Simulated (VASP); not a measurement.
OSZICAR of a VASP run on SrTe (relaxed from the CsCl type structure, space group Pm-3m):

OSZICAR:
```
       N       E                     dE             d eps       ncg     rms          rms(c)
DAV:   1     0.703117477470E+02    0.70312E+02   -0.76752E+03  1352   0.121E+03
DAV:   2    -0.293842693561E+01   -0.73250E+02   -0.68598E+02  1660   0.218E+02
DAV:   3    -0.616874831616E+01   -0.32303E+01   -0.31818E+01  1816   0.409E+01
DAV:   4    -0.627613598329E+01   -0.10739E+00   -0.10733E+00  1864   0.741E+00
DAV:   5    -0.627957276606E+01   -0.34368E-02   -0.34367E-02  1884   0.104E+00    0.342E+01
DAV:   6    -0.619286601160E+01    0.86707E-01   -0.72162E-02  1644   0.206E+00    0.208E+01
DAV:   7    -0.616674096848E+01    0.26125E-01   -0.10837E-01  2108   0.264E+00    0.642E-01
DAV:   8    -0.616471904041E+01    0.20219E-02   -0.11942E-02  1580   0.772E-01    0.238E-01
DAV:   9    -0.616478811695E+01   -0.69077E-04   -0.52229E-04  1744   0.185E-01    0.774E-02
DAV:  10    -0.616479796843E+01   -0.98515E-05   -0.26229E-05  1764   0.431E-02    0.232E-02
DAV:  11    -0.616479878932E+01   -0.82089E-06   -0.50047E-06  1712   0.168E-02
   1 F= 0.54801621E+01 E0= 0.54804698E+01  d E =0.548016E+01
```

Question: Which electronic solver shows in the log?

Answer: It is blocked Davidson (ALGO = Normal, or the opening steps of other solvers). The INCAR had ALGO = Normal.

Question: Can the final energy be trusted as converged?

Answer: The calculation finished and met its thresholds. It stopped with EDIFF = 1E-6, NELM = 100, NSW = 40 and EDIFFG = -0.02 after 1 ionic step (PBEsol GGA, plane waves, VASP's PBE PAW potentials (set 64)).

The structure was generated: SrTe was put into the CsCl type type (Pm-3m), which need not be its known phase. This run is itself a relaxation under an external pressure of 45 GPa (PSTRESS = 450), so F and E0 in the last line include the PV term, which the energies in the DAV lines leave out.
